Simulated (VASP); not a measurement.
Consider the following.

```yaml
crystal:
  lattice:
    - [2.06401, -3.57496, 0.00000]
    - [2.06401, 3.57496, 0.00000]
    - [0.00000, 0.00000, 6.99994]
  atoms:
    - { symbol: Mg, position: [0.00000, 0.00000, 0.00000] }
    - { symbol: I, position: [0.33333, 0.66667, 0.23826] }
    - { symbol: I, position: [0.66667, 0.33333, 0.76174] }
```

Method: PBEsol GGA, VASP's PBE PAW potentials (set 64) (plane waves; VASP 6.6.1). Numerical set-up: 480 eV cut-off, 8×8×6 Γ-centred mesh, Gaussian smearing of 0.050 eV, potentials Mg I.

Without a dispersion term in the relaxation, distances and binding between the weakly bound layers, chains or molecules are unreliable, and so is what depends on them.

Each row applies one change to this cell, which was relaxed at other settings and keeps the small stress of the first row; at a fixed cut-off the stress holds a Pulay part, so it need not integrate to ΔE exactly. Stress is in GPa, positive when the cell is compressed.

```tsv
change	ΔE (meV/atom)	σxx	σyy	σzz	largest shear component, with its sign (GPa)	largest force (eV/Å)
none	0.0	0.02	0.02	0.05	0.00	0.002
isotropic strain of +0.5 % with the ions relaxed	0.3	-0.27	-0.27	-0.03	0.00	0.000
isotropic strain of -0.5 % with the ions relaxed	0.5	0.33	0.33	0.13	0.00	0.000
isotropic strain of +1.0 % with the ions relaxed	1.2	-0.54	-0.54	-0.09	0.00	0.000
isotropic strain of -1.0 % with the ions relaxed	1.7	0.67	0.67	0.24	0.00	0.002
isotropic strain of +1.5 % with the ions relaxed	2.8	-0.79	-0.79	-0.12	0.00	0.000
isotropic strain of -1.5 % with the ions relaxed	3.8	1.03	1.03	0.39	0.00	0.005
isotropic strain of +2.0 % with the ions relaxed	4.9	-1.02	-1.02	-0.15	0.00	0.001
isotropic strain of -2.0 % with the ions relaxed	6.8	1.41	1.41	0.52	0.00	0.000
isotropic strain of +2.5 % with the ions relaxed	7.7	-1.23	-1.23	-0.17	0.00	0.002
isotropic strain of -2.5 % with the ions relaxed	10.7	1.83	1.83	0.70	0.00	0.001
isotropic strain of +3.0 % with the ions relaxed	10.9	-1.43	-1.43	-0.17	0.00	0.004
isotropic strain of -3.0 % with the ions relaxed	15.7	2.28	2.28	0.93	0.00	0.001
```

Failed runs are left out, and for metals the shear rows, which the mesh's noise covers.

The compound is MgI2 in the 1T layered structure.
